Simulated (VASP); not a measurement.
Level of theory: PBE GGA, VASP's PBE PAW potentials (set 64) (plane waves; VASP).

Input for VASP

File POSCAR:
```
KTaO3
1
    3.9938194571     0.0000000000    -0.0000000000
    0.0000000000     3.9938194571    -0.0000000000
    0.0000000000     0.0000000000     3.9938194571
K Ta O
1 1 3
Direct
  0.0000000000   0.0000000000   0.0000000000
  0.5000000000   0.5000000000   0.5000000000
  0.5000000000   0.0000000000   0.5000000000
  0.0000000000   0.5000000000   0.5000000000
  0.5000000000   0.5000000000   0.0000000000
```

File KPOINTS:
```
Automatic mesh
0
Gamma
6 6 6
0 0 0
```

**INCAR**
```
SYSTEM = KTaO3
PREC = Accurate
ENCUT = 620
EDIFF = 1E-6
NELM = 100
ALGO = Normal
LREAL = .FALSE.
LASPH = .TRUE.
ISMEAR = 0
SIGMA = 0.05
GGA = PE
LMAXMIX = 6
LWAVE = .FALSE.
LCHARG = .FALSE.
IBRION = 2
ISIF = 3
NSW = 40
EDIFFG = -0.02
PSTRESS = 50
```

POTCAR, in this order: K_sv Ta_pv O (PBE.64 set). Program: vasp_std.

Unless said otherwise, spin-orbit coupling is left out, though it shifts the bands of the heavy elements here.

**Question.** Estimate the energy per atom (σ→0, without the pressure–volume term) and the band gap (on the k-mesh).

**Answer.** 
```json
{
  "energy per atom (σ→0)": "-8.210 eV/atom",
  "band gap (on the k-mesh)": "2.17 eV"
}
```

### OSZICAR
```
...
DAV:   7    -0.411028821553E+02    0.12685E+00   -0.22977E+00  1219   0.103E+01    0.913E+00
DAV:   8    -0.410563788568E+02    0.46503E-01   -0.37038E-01  1198   0.534E+00    0.142E+00
DAV:   9    -0.410496474131E+02    0.67314E-02   -0.34805E-02  1288   0.127E+00    0.232E-01
DAV:  10    -0.410491674083E+02    0.48000E-03   -0.68586E-03  1272   0.648E-01    0.475E-02
DAV:  11    -0.410492133494E+02   -0.45941E-04   -0.37444E-04  1287   0.158E-01    0.369E-02
DAV:  12    -0.410492444789E+02   -0.31130E-04   -0.56504E-05  1366   0.579E-02    0.915E-03
DAV:  13    -0.410492441635E+02    0.31541E-06   -0.62751E-06  1223   0.153E-02
   1 F= -.39061206E+02 E0= -.39061206E+02  d E =-.390612E+02
```

The compound is KTaO3 in the cubic perovskite structure. It was relaxed first under an external pressure of 5 GPa. With PSTRESS set, F and E0 in the last line of OSZICAR are enthalpies: they include the pressure–volume term, which the energy per atom above leaves out.
